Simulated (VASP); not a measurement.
# TlBO2 (chalcopyrite type (invented)) (I-42d) in VASP: a series of runs

TlBO2 (chalcopyrite type (invented)) is run at these levels: PBE, LDA; tasks: single point, relaxation of cell and atoms.

Everything below comes from runs of VASP 6.6.1. Logs are shortened: lines on timing, memory, paths and dates and some standing lists are left out, and cuts for length are marked.

## 1. The cell of the first run

The typed cell holds 8 atoms: a = 5.002 Å, b = 5.002 Å, c = 5.002 Å, α = 120.00°, β = 120.00°, γ = 90.00°.

## 2. Single point, PBE

Contents of INCAR:

```
SYSTEM = TlBO2
PREC     = Accurate       ! precision mode
ENCUT    = 520            ! plane-wave cutoff, eV
EDIFF    = 1E-7           ! SCF threshold, eV
ISMEAR   = 0              ! smearing method
SIGMA    = 0.02           ! smearing width, eV
LREAL    = .False.        ! projectors in reciprocal space
LASPH    = .True.         ! aspherical terms in the spheres
NELM     = 60             ! most SCF steps
ALGO     = Normal         ! electronic algorithm
ISIF     = 2              ! what is computed and relaxed
LWAVE    = .False.        ! write WAVECAR
LCHARG   = .False.        ! write CHGCAR
GGA      = PE             ! functional
NBANDS   = 38             ! bands
```

Contents of KPOINTS:

```
regular mesh
0
Gamma
  6 6 6
  0 0 0
```

Contents of POSCAR:

```
TlBO2
1.0
   -2.5009122946      2.5009122946      3.5365930952
    2.5009122946     -2.5009122946      3.5365930952
    2.5009122946      2.5009122946     -3.5365930952
Tl B O
2 2 4
Direct
    0.0000000000      0.0000000000      0.0000000000
    0.7500000000      0.2500000000      0.5000000000
    0.5000000000      0.5000000000      0.0000000000
    0.2500000000      0.7500000000      0.5000000000
    0.3750000000      0.6251773507     -0.2498226493
    0.8750000000      0.6248226493      0.2498226493
    0.3748226493      0.1250000000      0.7498226493
    0.3751773507      0.6250000000      0.2501773507
```

Potentials or basis: VASP PAW PBE potentials, release 64 (Tl_d, B, O).

The run is started by

```console
$ cat potpaw_PBE.64/Tl_d/POTCAR potpaw_PBE.64/B/POTCAR potpaw_PBE.64/O/POTCAR > POTCAR
$ mpirun -np 1 vasp_std > vasp.out
```

OUTCAR:

```text
SYSTEM = TlBO2
   PREC = Accurate
   ENCUT = 520
   EDIFF = 1E-7
   ISMEAR = 0
   LREAL = .False.
   LASPH = .True.
   NELM = 60
   ISIF = 2
   GGA = PE

 ion  position               nearest neighbor table
   1  0.000  0.000  0.000-   6 2.93   8 2.93   5 2.93   7 2.93   5 2.93   7 2.93   8 2.93   6 2.93
                             6 2.93   5 2.93   7 2.93   8 2.93   2 3.06   4 3.06   4 3.06   2 3.06
   2  0.750  0.250  0.500-   7 2.93   5 2.93   8 2.93   6 2.93   8 2.93   5 2.93   6 2.93   7 2.93
                             7 2.93   6 2.93   5 2.93   8 2.93   1 3.06   3 3.06   1 3.06   3 3.06
   3  0.500  0.500  0.000-   5 1.53   6 1.53   7 1.53   8 1.53   2 3.06   2 3.06   2 3.06   2 3.06

   4  0.250  0.750  0.500-   5 1.53   6 1.53   7 1.53   8 1.53   1 3.06   1 3.06   1 3.06   1 3.06

   5  0.375  0.625  0.750-   3 1.53   4 1.53   2 2.93   1 2.93   1 2.93   2 2.93   1 2.93   2 2.93

   6  0.875  0.625  0.250-   3 1.53   4 1.53   1 2.93   2 2.93   1 2.93   2 2.93   2 2.93   1 2.93

   7  0.375  0.125  0.750-   3 1.53   4 1.53   2 2.93   1 2.93   1 2.93   2 2.93   1 2.93   2 2.93

   8  0.375  0.625  0.250-   3 1.53   4 1.53   1 2.93   2 2.93   2 2.93   1 2.93   1 2.93   2 2.93

  LATTYP: Found a body centered tetragonal cell.
 ALAT       =     5.0018245892
 C/A-ratio  =     1.4141212000

  Lattice vectors:

 A1 = (  -2.5009122946,   2.5009122946,   3.5365930952)
 A2 = (   2.5009122946,  -2.5009122946,   3.5365930952)
 A3 = (   2.5009122946,   2.5009122946,  -3.5365930952)

Analysis of symmetry for initial positions (statically):
=====================================================================
 Subroutine PRICEL returns:
 Original cell was already a primitive cell.

 Routine SETGRP: Setting up the symmetry group for a
 body centered tetragonal supercell.

 Subroutine GETGRP returns: Found  8 space group operations
 (whereof  4 operations were pure point group operations)
 out of a pool of 16 trial point group operations.

The static configuration has the point symmetry S_4 .
 The point group associated with its full space group is D_2d.

Analysis of symmetry for dynamics (positions and initial velocities):
=====================================================================
 Subroutine PRICEL returns:
 Original cell was already a primitive cell.

 Routine SETGRP: Setting up the symmetry group for a
 body centered tetragonal supercell.

 Subroutine GETGRP returns: Found  8 space group operations
 (whereof  4 operations were pure point group operations)
 out of a pool of 16 trial point group operations.

The dynamic configuration has the point symmetry S_4 .
 The point group associated with its full space group is D_2d.

 Subroutine INISYM returns: Found  8 space group operations
 (whereof  4 operations are pure point group operations),
 and found     1 'primitive' translations

----------------------------------------------------------------------------------------

                                     Primitive cell

  volume of cell :      88.4794

  direct lattice vectors                    reciprocal lattice vectors
    -2.500912295  2.500912295  3.536593095     0.000000000  0.199927043  0.141379001
     2.500912295 -2.500912295  3.536593095     0.199927043  0.000000000  0.141379001
     2.500912295  2.500912295 -3.536593095     0.199927043  0.199927043  0.000000000

  length of vectors
     5.001661257  5.001661257  5.001661257     0.244864952  0.244864952  0.282739536

  position of ions in fractional coordinates (direct lattice)
     0.000000000  0.000000000  0.000000000
     0.750000000  0.250000000  0.500000000
     0.500000000  0.500000000  0.000000000
     0.250000000  0.750000000  0.500000000
     0.375000000  0.625177351  0.750177351
     0.875000000  0.624822649  0.249822649
     0.374822649  0.125000000  0.749822649
     0.375177351  0.625000000  0.250177351

  ion indices of the primitive-cell ions
   primitive index   ion index
                 1           1
                 2           2
                 3           3
                 4           4
                 5           5
                 6           6
                 7           7
                 8           8

----------------------------------------------------------------------------------------

 KPOINTS: regular mesh

Automatic generation of k-mesh.
 Grid dimensions read from file:
 generate k-points for:    6    6    6

 Generating k-lattice:

  Cartesian coordinates                     Fractional coordinates (reciprocal lattice)
     0.000000000  0.033321174  0.023563167     0.166666667  0.000000000 -0.000000000
     0.033321174  0.000000000  0.023563167     0.000000000  0.166666667 -0.000000000
     0.033321174  0.033321174  0.000000000     0.000000000  0.000000000  0.166666667

  Length of vectors
     0.040810825  0.040810825  0.047123256

  Shift w.r.t. Gamma in fractional coordinates (k-lattice)
     0.000000000  0.000000000  0.000000000

 Subroutine IBZKPT returns following result:
 ===========================================

 Found     30 irreducible k-points:

 Following reciprocal coordinates:
            Coordinates               Weight
  0.000000  0.000000  0.000000      1.000000
  0.166667 -0.000000  0.000000      8.000000
  0.333333  0.000000  0.000000      8.000000
  0.500000  0.000000 -0.000000      4.000000
  0.166667  0.166667  0.000000      8.000000
  0.333333  0.166667  0.000000     16.000000
[... 16 lines left out ...]
 -0.333333 -0.333333  0.166667      8.000000
 -0.166667 -0.333333  0.166667      8.000000
 [... further k-points ...]
   k-points           NKPTS =     30   k-points in BZ     NKDIM =     30   number of bands    NBANDS=     38
   number of dos      NEDOS =    301   number of ions     NIONS =      8
   total plane-waves  NPLWV =  64000
   dimension x,y,z NGX =    40 NGY =   40 NGZ =   40
   dimension x,y,z NGXF=    80 NGYF=   80 NGZF=   80
   ions per type =               2   2   4
   NGX,Y,Z   is equivalent  to a cutoff of  13.30, 13.30, 13.30 a.u.
   NGXF,Y,Z  is equivalent  to a cutoff of  26.59, 26.59, 26.59 a.u.
 SYSTEM =  TlBO2
   PREC   = accura    normal or accurate (medium, high low for compatibility)
   ISTART =      0    job   : 0-new  1-cont  2-samecut
   ICHARG =      2    charge: 1-file 2-atom 10-const
   ISPIN  =      1    spin polarized calculation?
   LNONCOLLINEAR =      F non collinear calculations
   LSORBIT =      F    spin-orbit coupling
   LASPH  =      T    aspherical Exc in radial PAW
   ENCUT  =  520.0 eV  38.22 Ry    6.18 a.u.   9.30  9.30  9.30*2*pi/ulx,y,z
   NELM   =     60;   NELMIN=  2; NELMDL= -5     # of ELM steps
   EDIFF  = 0.1E-06   stopping-criterion for ELM
   LREAL  =      F    real-space projection
   EDIFFG = 0.1E-05   stopping-criterion for IOM
   NSW    =      0    number of steps for IOM
   IBRION =     -1    ionic relax: 0-MD 1-quasi-New 2-CG
   NFREE  =      0    steps in history (QN), initial steepest desc. (CG)
   ISIF   =      2    stress and relaxation
   ISYM   =      2    0-nonsym 1-usesym 2-fastsym
   POTIM  = 0.5000    time-step for ionic-motion
   TEBEG  =    0.0;   TEEND  =   0.0 temperature during run
   PSTRESS=    0.0 pullay stress
   NELECT =      56.0000    total number of electrons
   NUPDOWN=      -1.0000    fix difference up-down
   EMIN   =  10.00;   EMAX   =-10.00  energy-range for DOS
   EFERMI =   0.00;   METHOD = LEGACY
   ISMEAR =     0;   SIGMA  =   0.02  broadening in eV -4-tet -1-fermi 0-gaus
   EFERMI_NEDOS =   21; number of points for ismear=-14 and -15
   IALGO  =     38    algorithm
   IMIX   =      4    mixing-type and parameters
     AMIX     =   0.40;   BMIX     =  1.00
     AMIX_MAG =   1.60;   BMIX_MAG =  1.00
  volume/ion in A,a.u.               =      11.06        74.64
  Fermi-wavevector in a.u.,A,eV,Ry     =   1.405584  2.656169 26.880577  1.975667
  Thomas-Fermi vector in A             =   2.528031
   LORBIT       =      0    0 simple, 1 ext, 2 COOP (PROOUT), +10 PAW based schemes
   GGA     = PE    functional components
   LHFCALC =     F    Hartree Fock is set to
   AEXX    =    0.0000 exact exchange contribution
   IVDW    =     0    specifies the selected vdW correction
   LEPSILON=     F    determine dielectric tensor
   LRPA    =     F    only Hartree local field effects (RPA)
 non-spin polarized calculation
 Gauss-broadening in eV      SIGMA  =   0.02
  energy-cutoff  :      520.00
  volume of cell :       88.48
 maximum number of plane-waves:      2421
 NGX is ok and might be reduce to    40
   NGX = 19   NGY = 19   NGZ = 19

 number of electron      56.0000018 magnetization

 Free energy of the ion-electron system (eV)
  ---------------------------------------------------
  ext. energy  EPLUGINS =         0.00000000
  ---------------------------------------------------
  free energy    TOTEN  =       -49.39716259 eV

  energy without entropy =      -49.39716259  energy(sigma->0) =      -49.39716259

 E-fermi :   6.1833     XC(G=0): -11.5330

 val. band max:        6.0231871849   @ k =   0.0000   0.0000   0.0000
 cond. band min:       8.8026954436   @ k =   0.3333   0.3333  -0.0000
 fundamental gap:      2.7795082588
 Fermi energy:         6.1833476687

 k-point     1 :       0.0000    0.0000    0.0000
  band No.  band energies     occupation
      1     -14.4527      2.00000
      2     -11.9108      2.00000
      3     -11.9108      2.00000
      4     -11.9106      2.00000
      5      -5.0712      2.00000
      6      -4.4967      2.00000
[... 30 lines left out ...]
     37      14.8778      0.00000
     38      14.8781      0.00000

 k-point     2 :       0.1667   -0.0000    0.0000
  band No.  band energies     occupation
      1     -14.3540      2.00000
      2     -12.1023      2.00000
      3     -11.9193      2.00000
      4     -11.9191      2.00000
      5      -4.8300      2.00000
      6      -4.4839      2.00000
[... 30 lines left out ...]
     37      15.0685      0.00000
     38      15.1094      0.00000
[... 859 lines left out ...]
     37      16.4212      0.00000
     38      16.4692      0.00000

 k-point    24 :      -0.1667   -0.3333    0.1667
  band No.  band energies     occupation
      1     -14.1084      2.00000
      2     -12.5071      2.00000
      3     -11.9427      2.00000
      4     -11.9389      2.00000
      5      -4.5851      2.00000
      6      -4.5620      2.00000
[... 30 lines left out ...]
     37      16.1021      0.00000
     38      16.1817      0.00000

 [... further k-points ...]
[... 5 lines left out ...]
  --------------------------------------------------------------------------------------
  -------------------------------------------------------------------------------------
  Total        0.0474720      0.0474720      0.0527013      0.0000000      0.0000000      0.0000000
  in kB        0.8596186      0.8596186      0.9543108      0.0000000      0.0000000      0.0000000
  external PRESSURE =       0.8911826 kB  Pullay stress =       0.0000000 kB

 VOLUME and BASIS-vectors are now :
 -----------------------------------------------------------------------------
  energy-cutoff  :      520.00
  volume of cell :       88.48
      direct lattice vectors                 reciprocal lattice vectors
    -2.500912295  2.500912295  3.536593095     0.000000000  0.199927043  0.141379001
     2.500912295 -2.500912295  3.536593095     0.199927043  0.000000000  0.141379001
     2.500912295  2.500912295 -3.536593095     0.199927043  0.199927043  0.000000000

 POSITION                                       TOTAL-FORCE (eV/Angst)
 -----------------------------------------------------------------------------------
      0.00000      0.00000      0.00000         0.000000     -0.000000      0.000000
      0.00000      2.50091      1.76830         0.000000     -0.000000      0.000000
      0.00000      0.00000      3.53659         0.000000     -0.000000      0.000000
      2.50091      0.00000      1.76830         0.000000     -0.000000     -0.000000
      2.50180      1.25046      0.88415        -0.000830     -0.000000      0.000000
     -0.00089      1.25046      4.42074         0.000830      0.000000      0.000000
      1.25046      2.50003     -0.88415         0.000000      0.000830      0.000000
      1.25046      0.00089      2.65244         0.000000     -0.000830      0.000000
 -----------------------------------------------------------------------------------
    total drift:                               -0.000000     -0.000000     -0.000000

  FREE ENERGIE OF THE ION-ELECTRON SYSTEM (eV)
  ---------------------------------------------------
  free  energy   TOTEN  =       -49.3971625897 eV

  energy  without entropy=      -49.3971625897  energy(sigma->0) =      -49.39716259
```

Wall time 56 s (1 thread of Intel Xeon 6975P-C (Granite Rapids), shared host); peak memory 0.28 GiB.

Results:

| Item | Value |
| --- | --- |
| Free energy | -49.3972 eV |
| Pressure | 0.1 GPa |
| Band gap on the k mesh | 2.78 eV, indirect (least direct gap 2.85 eV) |

Caveat: spin-orbit coupling is left out, which moves the levels of the heavy elements. As with any semilocal functional, this PBE gap is likely too small.

## 3. Single point, LDA

Contents of INCAR:

```
ALGO = Normal ; EDIFF = 1E-7
ENCUT = 520 ; ISIF = 2
ISMEAR = 0 ; LASPH = T
LCHARG = F ; LREAL = F
LWAVE = F ; NBANDS = 38
NELM = 60 ; PREC = Accurate
SIGMA = 0.01
```

Contents of KPOINTS:

```
k-points
0
Gamma
  6 6 6
```

POSCAR is that of step 2.

Potentials or basis: VASP PAW LDA potentials, release 64 (Tl_d, B, O).

The run is started by

```console
$ cat potpaw_LDA.64/Tl_d/POTCAR potpaw_LDA.64/B/POTCAR potpaw_LDA.64/O/POTCAR > POTCAR
$ mpirun -np 1 vasp_std > vasp.out
```

OUTCAR:

```text
EDIFF = 1E-7
   ENCUT = 520
   ISIF = 2
   ISMEAR = 0
   LASPH = T
   LREAL = F
   NELM = 60
   PREC = Accurate

 ion  position               nearest neighbor table
   1  0.000  0.000  0.000-   6 2.93   8 2.93   5 2.93   7 2.93   5 2.93   7 2.93   8 2.93   6 2.93
                             6 2.93   5 2.93   7 2.93   8 2.93   2 3.06   4 3.06   4 3.06   2 3.06
   2  0.750  0.250  0.500-   7 2.93   5 2.93   8 2.93   6 2.93   8 2.93   5 2.93   6 2.93   7 2.93
                             7 2.93   6 2.93   5 2.93   8 2.93   1 3.06   3 3.06   1 3.06   3 3.06
   3  0.500  0.500  0.000-   5 1.53   6 1.53   7 1.53   8 1.53   2 3.06   2 3.06   2 3.06   2 3.06

[... 1209 lines left out ...]
  in kB     -102.5932144   -102.5932144   -102.5020793      0.0000000      0.0000000      0.0000000
  external PRESSURE =    -102.5628361 kB  Pullay stress =       0.0000000 kB

 VOLUME and BASIS-vectors are now :
 -----------------------------------------------------------------------------
  energy-cutoff  :      520.00
  volume of cell :       88.48
      direct lattice vectors                 reciprocal lattice vectors
    -2.500912295  2.500912295  3.536593095     0.000000000  0.199927043  0.141379001
     2.500912295 -2.500912295  3.536593095     0.199927043  0.000000000  0.141379001
     2.500912295  2.500912295 -3.536593095     0.199927043  0.199927043  0.000000000

 POSITION                                       TOTAL-FORCE (eV/Angst)
 -----------------------------------------------------------------------------------
      0.00000      0.00000      0.00000         0.000000      0.000000     -0.000000
      0.00000      2.50091      1.76830         0.000000     -0.000000     -0.000000
      0.00000      0.00000      3.53659        -0.000000      0.000000      0.000000
      2.50091      0.00000      1.76830        -0.000000     -0.000000      0.000000
      2.50180      1.25046      0.88415        -0.000835      0.000000     -0.000000
     -0.00089      1.25046      4.42074         0.000835     -0.000000     -0.000000
      1.25046      2.50003     -0.88415        -0.000000      0.000835     -0.000000
      1.25046      0.00089      2.65244         0.000000     -0.000835     -0.000000
 -----------------------------------------------------------------------------------
    total drift:                               -0.000000     -0.000000     -0.000000

  FREE ENERGIE OF THE ION-ELECTRON SYSTEM (eV)
  ---------------------------------------------------
  free  energy   TOTEN  =       -56.3851614491 eV

  energy  without entropy=      -56.3851614491  energy(sigma->0) =      -56.38516145
```

stdout:

```text
POSCAR found type information on POSCAR TlB O
 POSCAR found :  3 types and       8 ions
 scaLAPACK will be used
 LDA part: xc-table for (Slater(with rela. corr.)+CA(PZ))
 , standard interpolation
 POSCAR, INCAR and KPOINTS ok, starting setup
 FFT: planning ... GRIDC
 FFT: planning ... GRID_SOFT
 FFT: planning ... GRID
 WAVECAR not read
 entering main loop
```

Wall time 50 s (1 thread of Intel Xeon 6975P-C (Granite Rapids), shared host); peak memory 0.25 GiB.

Results:

```
Free energy            : -56.3852 eV
Pressure               : -10.3 GPa
Band gap on the k mesh : 2.70 eV, indirect (least direct gap 2.73 eV)
```

Caveat: spin-orbit coupling is left out, which moves the levels of the heavy elements. A k mesh can miss the band edges.

## 4. Single point, PBE (strain hydro of +0.005, then relaxed in part)

Contents of INCAR:

```
SYSTEM = TlBO2
PREC = Accurate
ENCUT = 520
EDIFF = 1E-7
ISMEAR = 0
SIGMA = 0.01
LREAL = .FALSE.
LASPH = .TRUE.
NELM = 80
ALGO = Normal
ISIF = 2
LWAVE = .FALSE.
LCHARG = .FALSE.
GGA = PE
NBANDS = 38
```

Contents of KPOINTS:

```
Automatic mesh
0
G
  6 6 6
  0 0 0
```

POSCAR, as its differences from that of step 3:

```diff
@@ -2,5 +2,5 @@
 1.0
-   -2.5009122946      2.5009122946      3.5365930952
-    2.5009122946     -2.5009122946      3.5365930952
-    2.5009122946      2.5009122946     -3.5365930952
+   -2.5134168561      2.5134168561      3.5542760607
+    2.5134168561     -2.5134168561      3.5542760607
+    2.5134168561      2.5134168561     -3.5542760607
 Tl B O
```

Potentials or basis: VASP PAW PBE potentials, release 64 (Tl_d, B, O).

The run is started by

```console
$ cat potpaw_PBE.64/Tl_d/POTCAR potpaw_PBE.64/B/POTCAR potpaw_PBE.64/O/POTCAR > POTCAR
$ mpirun -np 1 vasp_std > vasp.out
```

Wall time 52 s (1 thread of Intel Xeon 6975P-C (Granite Rapids), shared host); peak memory 0.29 GiB.

It converged, with:

```
Free energy            : -49.3901 eV
Pressure               : -2.2 GPa
Band gap on the k mesh : 2.85 eV, indirect (least direct gap 2.94 eV)
```

Levels at points of the mesh, in eV from the valence-band top:
```csv
k point,band 24,band 25,band 26,band 27,band 28,band 29,band 30,band 31,band 32,band 33
"(0.00, 0.00, 0.00)",-2.14,-0.47,-0.47,-0.47,0.00,2.94,2.94,2.94,6.72,7.52
"(0.50, 0.00, 0.00)",-2.73,-1.21,-1.20,-1.20,-0.45,3.91,4.43,4.43,7.40,7.92
"(0.50, 0.50, 0.00)",-1.88,-0.93,-0.93,-0.87,-0.87,4.09,4.09,6.54,6.54,8.29
"(0.50, 0.50, 0.50)",-1.88,-0.93,-0.93,-0.87,-0.87,4.09,4.09,6.54,6.54,8.29
```

Caveat: the cell differs from its parent crystal (strain hydro of +0.005, then relaxed in part); spin-orbit coupling is left out, which moves the levels of the heavy elements.

[end of part 1 of 2]
